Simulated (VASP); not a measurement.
# PrC (Pm-3m) in VASP: notebook

One crystal, PrC, is run at these levels: PBEsol; tasks: single point.

All numbers are computed with VASP 6.6.1; they aren't measurements. Logs are shortened: lines on timing, memory, paths and dates and some standing lists are left out, and cuts for length are marked.

## Step 1: Starting point

It takes space group Pm-3m (No. 221, cubic). The conventional cell has a = 3.005 Å, b = 3.005 Å, c = 3.005 Å, α = 90.00°, β = 90.00°, γ = 90.00°. Pr (site symmetry m-3m) has 8 C at 2.60 Å as nearest neighbours. C (site symmetry m-3m) has 8 Pr at 2.60 Å as nearest neighbours.

The cell comes from a database or a generator and needn't be the stable form of this composition.

## Step 2: Single point, PBEsol, collinear spin, typed start

INCAR

```
  ALGO = Fast
  EDIFF = 1E-7
  ENCUT = 520
  GGA = PS
  ISIF = 2
  ISMEAR = 0
  ISPIN = 2
  LASPH = T
  LCHARG = F
  LMAXMIX = 6
  LORBIT = 11
  LREAL = F
  LWAVE = F
  MAGMOM = 1.12 0
  NBANDS = 20
  NELM = 150
  PREC = Accurate
  SIGMA = 0.05
```

KPOINTS

```
k-points
0
Gamma
  10 10 10
```

POSCAR

```
PrC
1.0
    3.0046563370      0.0000000000      0.0000000000
    0.0000000000      3.0046563370      0.0000000000
    0.0000000000      0.0000000000      3.0046563370
Pr C
1 1
Direct
    0.0000000000      0.0000000000      0.0000000000
    0.5000000000      0.5000000000      0.5000000000
```

Potentials or basis: VASP PAW PBE potentials, release 64 (Pr, C).

The run is started by

```bash
> cat potpaw_PBE.64/Pr/POTCAR potpaw_PBE.64/C/POTCAR > POTCAR
> mpirun -np 1 vasp_std > vasp.out
```

OUTCAR:

```text
EDIFF = 1E-7
   ENCUT = 520
   GGA = PS
   ISIF = 2
   ISMEAR = 0
   ISPIN = 2
   LASPH = T
   LORBIT = 11
   LREAL = F
   NELM = 150
   PREC = Accurate

 ion  position               nearest neighbor table
   1  0.000  0.000  0.000-   2 2.60   2 2.60   2 2.60   2 2.60   2 2.60   2 2.60   2 2.60   2 2.60

   2  0.500  0.500  0.500-   1 2.60   1 2.60   1 2.60   1 2.60   1 2.60   1 2.60   1 2.60   1 2.60

  LATTYP: Found a simple cubic cell.
 ALAT       =     3.0046563370

  Lattice vectors:

 A1 = (   3.0046563370,   0.0000000000,   0.0000000000)
 A2 = (   0.0000000000,   3.0046563370,   0.0000000000)
 A3 = (   0.0000000000,   0.0000000000,   3.0046563370)

Analysis of symmetry for initial positions (statically):
=====================================================================
 Subroutine PRICEL returns:
 Original cell was already a primitive cell.

 Routine SETGRP: Setting up the symmetry group for a
 simple cubic supercell.

 Subroutine GETGRP returns: Found 48 space group operations
 (whereof 48 operations were pure point group operations)
 out of a pool of 48 trial point group operations.

The static configuration has the point symmetry O_h .

Analysis of symmetry for dynamics (positions and initial velocities):
=====================================================================
 Subroutine PRICEL returns:
 Original cell was already a primitive cell.

 Routine SETGRP: Setting up the symmetry group for a
 simple cubic supercell.

 Subroutine GETGRP returns: Found 48 space group operations
 (whereof 48 operations were pure point group operations)
 out of a pool of 48 trial point group operations.

The dynamic configuration has the point symmetry O_h .

Analysis of structural, dynamic, and magnetic symmetry:
=====================================================================
 Subroutine PRICEL returns:
 Original cell was already a primitive cell.

 Routine SETGRP: Setting up the symmetry group for a
 simple cubic supercell.

 Subroutine GETGRP returns: Found 48 space group operations
 (whereof 48 operations were pure point group operations)
 out of a pool of 48 trial point group operations.

The overall configuration has the point symmetry O_h .

 Subroutine INISYM returns: Found 48 space group operations
 (whereof 48 operations are pure point group operations),
 and found     1 'primitive' translations

----------------------------------------------------------------------------------------

                                     Primitive cell

  volume of cell :      27.1259

  direct lattice vectors                    reciprocal lattice vectors
     3.004656337  0.000000000  0.000000000     0.332816764  0.000000000  0.000000000
     0.000000000  3.004656337  0.000000000     0.000000000  0.332816764  0.000000000
     0.000000000  0.000000000  3.004656337     0.000000000  0.000000000  0.332816764

  length of vectors
     3.004656337  3.004656337  3.004656337     0.332816764  0.332816764  0.332816764

  position of ions in fractional coordinates (direct lattice)
     0.000000000  0.000000000  0.000000000
     0.500000000  0.500000000  0.500000000

  ion indices of the primitive-cell ions
   primitive index   ion index
                 1           1
                 2           2

----------------------------------------------------------------------------------------

 KPOINTS: k-points

Automatic generation of k-mesh.
 Grid dimensions read from file:
 generate k-points for:   10   10   10

 Generating k-lattice:

  Cartesian coordinates                     Fractional coordinates (reciprocal lattice)
     0.033281676  0.000000000  0.000000000     0.100000000  0.000000000  0.000000000
     0.000000000  0.033281676  0.000000000     0.000000000  0.100000000  0.000000000
     0.000000000  0.000000000  0.033281676     0.000000000  0.000000000  0.100000000

  Length of vectors
     0.033281676  0.033281676  0.033281676

  Shift w.r.t. Gamma in fractional coordinates (k-lattice)
     0.000000000  0.000000000  0.000000000

 Subroutine IBZKPT returns following result:
 ===========================================

 Found     56 irreducible k-points:

 Following reciprocal coordinates:
            Coordinates               Weight
  0.000000  0.000000  0.000000      1.000000
  0.100000  0.000000  0.000000      6.000000
  0.200000  0.000000  0.000000      6.000000
  0.300000  0.000000  0.000000      6.000000
  0.400000  0.000000  0.000000      6.000000
  0.500000  0.000000  0.000000      3.000000
[... 16 lines left out ...]
  0.200000  0.100000  0.100000     24.000000
  0.300000  0.100000  0.100000     24.000000
 [... further k-points ...]
   k-points           NKPTS =     56   k-points in BZ     NKDIM =     56   number of bands    NBANDS=     20
   number of dos      NEDOS =    301   number of ions     NIONS =      2
   total plane-waves  NPLWV =  13824
   dimension x,y,z NGX =    24 NGY =   24 NGZ =   24
   dimension x,y,z NGXF=    48 NGYF=   48 NGZF=   48
   ions per type =               1   1
   NGX,Y,Z   is equivalent  to a cutoff of  13.28, 13.28, 13.28 a.u.
   NGXF,Y,Z  is equivalent  to a cutoff of  26.56, 26.56, 26.56 a.u.
 SYSTEM =  unknown system
   PREC   = accura    normal or accurate (medium, high low for compatibility)
   ISTART =      0    job   : 0-new  1-cont  2-samecut
   ICHARG =      2    charge: 1-file 2-atom 10-const
   ISPIN  =      2    spin polarized calculation?
   LNONCOLLINEAR =      F non collinear calculations
   LSORBIT =      F    spin-orbit coupling
   LASPH  =      T    aspherical Exc in radial PAW
   ENCUT  =  520.0 eV  38.22 Ry    6.18 a.u.   5.59  5.59  5.59*2*pi/ulx,y,z
   NELM   =    150;   NELMIN=  2; NELMDL= -5     # of ELM steps
   EDIFF  = 0.1E-06   stopping-criterion for ELM
   LREAL  =      F    real-space projection
   EDIFFG = 0.1E-05   stopping-criterion for IOM
   NSW    =      0    number of steps for IOM
   IBRION =     -1    ionic relax: 0-MD 1-quasi-New 2-CG
   NFREE  =      0    steps in history (QN), initial steepest desc. (CG)
   ISIF   =      2    stress and relaxation
   ISYM   =      2    0-nonsym 1-usesym 2-fastsym
   POTIM  = 0.5000    time-step for ionic-motion
   TEBEG  =    0.0;   TEEND  =   0.0 temperature during run
   PSTRESS=    0.0 pullay stress
   NELECT =      17.0000    total number of electrons
   NUPDOWN=      -1.0000    fix difference up-down
   EMIN   =  10.00;   EMAX   =-10.00  energy-range for DOS
   EFERMI =   0.00;   METHOD = LEGACY
   ISMEAR =     0;   SIGMA  =   0.05  broadening in eV -4-tet -1-fermi 0-gaus
   EFERMI_NEDOS =   21; number of points for ismear=-14 and -15
   IALGO  =     68    algorithm
   IMIX   =      4    mixing-type and parameters
     AMIX     =   0.40;   BMIX     =  1.00
     AMIX_MAG =   1.60;   BMIX_MAG =  1.00
  volume/ion in A,a.u.               =      13.56        91.53
  Fermi-wavevector in a.u.,A,eV,Ry     =   1.400973  2.647454 26.704487  1.962724
  Thomas-Fermi vector in A             =   2.523880
   LORBIT       =     11    0 simple, 1 ext, 2 COOP (PROOUT), +10 PAW based schemes
   GGA     = PS    functional components
   LHFCALC =     F    Hartree Fock is set to
   AEXX    =    0.0000 exact exchange contribution
   IVDW    =     0    specifies the selected vdW correction
   LEPSILON=     F    determine dielectric tensor
   LRPA    =     F    only Hartree local field effects (RPA)
 spin polarized calculation
 RMM-DIIS sequential band-by-band and
 Gauss-broadening in eV      SIGMA  =   0.05
  energy-cutoff  :      520.00
  volume of cell :       27.13
 maximum number of plane-waves:       743
 NGX is ok and might be reduce to    24
   NGX = 11   NGY = 11   NGZ = 11

 number of electron      17.0000000 magnetization       1.1200000

 number of electron      17.0000003 magnetization      -0.9217477

 Free energy of the ion-electron system (eV)
  ---------------------------------------------------
  ext. energy  EPLUGINS =         0.00000000
  ---------------------------------------------------
  free energy    TOTEN  =       -15.19400748 eV

  energy without entropy =      -15.18721095  energy(sigma->0) =      -15.19060921

 E-fermi :   9.4827     XC(G=0): -12.8200

 val. band max:        9.4652135618   @ k =   0.3000   0.2000   0.0000
 cond. band min:       9.4850970575   @ k =   0.3000   0.3000   0.2000
 fundamental gap:      0.0198834957
 Fermi energy:         9.4827397670

 spin component 1

 k-point     1 :       0.0000    0.0000    0.0000
  band No.  band energies     occupation
      1     -26.0558      1.00000
      2      -6.5157      1.00000
      3      -6.5157      1.00000
      4      -6.5157      1.00000
      5      -0.9141      1.00000
      6       8.4642      1.00000
[... 12 lines left out ...]
     19      18.2213      0.00000
     20      18.7051      0.00000

 k-point     2 :       0.1000    0.0000    0.0000
  band No.  band energies     occupation
      1     -26.0133      1.00000
      2      -6.9930      1.00000
      3      -6.4743      1.00000
      4      -6.4743      1.00000
      5      -0.5678      1.00000
      6       8.5444      1.00000
[... 12 lines left out ...]
     19      18.3146      0.00000
     20      19.2793      0.00000
[... 465 lines left out ...]
      3      -6.8056      1.00000
      4      -6.6795      1.00000
      5       0.5990      1.00000
      6       8.0504      1.00000
[... 12 lines left out ...]
     19      18.2294      0.00000
     20      19.2436      0.00000

 k-point    24 :       0.3000    0.1000    0.1000
  band No.  band energies     occupation
      1     -25.6705      1.00000
      2      -8.9514      1.00000
      3      -6.6399      1.00000
      4      -6.5273      1.00000
      5       1.1627      1.00000
      6       7.1222      1.00000
[... 12 lines left out ...]
     19      18.6123      0.00000
     20      18.9282      0.00000

 [... further k-points ...]

 spin component 2

 k-point     1 :       0.0000    0.0000    0.0000
  band No.  band energies     occupation
      1     -26.5606      1.00000
      2      -6.9172      1.00000
      3      -6.9172      1.00000
      4      -6.9172      1.00000
      5      -0.7137      1.00000
      6       8.0879      1.00000
[... 12 lines left out ...]
     19      18.0201      0.00000
     20      18.9289      0.00000

 k-point     2 :       0.1000    0.0000    0.0000
  band No.  band energies     occupation
      1     -26.5189      1.00000
      2      -7.3737      1.00000
      3      -6.8775      1.00000
      4      -6.8775      1.00000
      5      -0.3838      1.00000
      6       8.1636      1.00000
[... 12 lines left out ...]
     19      18.1388      0.00000
     20      18.3423      0.00000
[... 465 lines left out ...]
      3      -7.1979      1.00000
      4      -7.0862      1.00000
      5       0.7551      1.00000
      6       8.0063      1.00000
[... 12 lines left out ...]
     19      18.1328      0.00000
     20      18.8940      0.00000

 k-point    24 :       0.3000    0.1000    0.1000
  band No.  band energies     occupation
      1     -26.1833      1.00000
      2      -9.2918      1.00000
      3      -7.0407      1.00000
      4      -6.9415      1.00000
      5       1.3243      1.00000
      6       7.1465      1.00000
[... 12 lines left out ...]
     19      18.5805      0.00000
     20      18.7898      0.00000

 [... further k-points ...]

------------------------ aborting loop because EDIFF is reached ----------------------------------------

  FORCE on cell =-STRESS in cart. coord.  units (eV):
  Direction    XX          YY          ZZ          XY          YZ          ZX
  --------------------------------------------------------------------------------------
  -------------------------------------------------------------------------------------
  Total        0.0830405      0.0830405      0.0830405     -0.0000000      0.0000000     -0.0000000
  in kB        4.9047410      4.9047410      4.9047410     -0.0000000      0.0000000     -0.0000000
  external PRESSURE =       4.9047410 kB  Pullay stress =       0.0000000 kB

 VOLUME and BASIS-vectors are now :
 -----------------------------------------------------------------------------
  energy-cutoff  :      520.00
  volume of cell :       27.13
      direct lattice vectors                 reciprocal lattice vectors
     3.004656337  0.000000000  0.000000000     0.332816764  0.000000000  0.000000000
     0.000000000  3.004656337  0.000000000     0.000000000  0.332816764  0.000000000
     0.000000000  0.000000000  3.004656337     0.000000000  0.000000000  0.332816764

 POSITION                                       TOTAL-FORCE (eV/Angst)
 -----------------------------------------------------------------------------------
      0.00000      0.00000      0.00000         0.000000      0.000000      0.000000
      1.50233      1.50233      1.50233         0.000000      0.000000      0.000000
 -----------------------------------------------------------------------------------
    total drift:                                0.000000      0.000000     -0.000000

  FREE ENERGIE OF THE ION-ELECTRON SYSTEM (eV)
  ---------------------------------------------------
  free  energy   TOTEN  =       -15.1940074766 eV

  energy  without entropy=      -15.1872109472  energy(sigma->0) =      -15.19060921

 total charge

# of ion       s       p       d       f       tot
--------------------------------------------------
    1        1.961   5.302   0.798   2.040  10.101
    2        0.899   1.366   0.000   0.000   2.264
--------------------------------------------------
tot          2.860   6.668   0.798   2.040  12.365

 magnetization (x)

# of ion       s       p       d       f       tot
--------------------------------------------------
    1        0.004   0.026  -0.071  -1.003  -1.043
    2        0.011   0.135   0.000   0.000   0.146
--------------------------------------------------
tot          0.015   0.162  -0.071  -1.003  -0.897
```

It took 4.1 min on 1 thread of Intel Xeon Platinum 8259CL at 2.50GHz (Skylake/Cascade Lake), shared host; peak memory 0.19 GiB.

Results:

```yaml
Free_energy: -15.1940 eV
Pressure: 0.5 GPa
Band_gap_on_the_k_mesh: none (metal or under the smearing width)
Net_moment: -0.92 μB per cell
Site_moments: Pr -1.04; C +0.15 μB
Valence_electrons_inside_the_program's_atomic_spheres: Pr 10.10; C 2.26
```

Caveat: the magnetic or orbital state may not be the lowest; the PAW data sets were made with another functional, which shifts forces and pressure a little; spin-orbit coupling is left out, which moves the levels of the heavy elements; without U or exact exchange the f levels are misplaced, which can close gaps and shift moments and volumes. The state reached can hang on the start; a lower one may exist.

(Continued in part 2 of 2.)
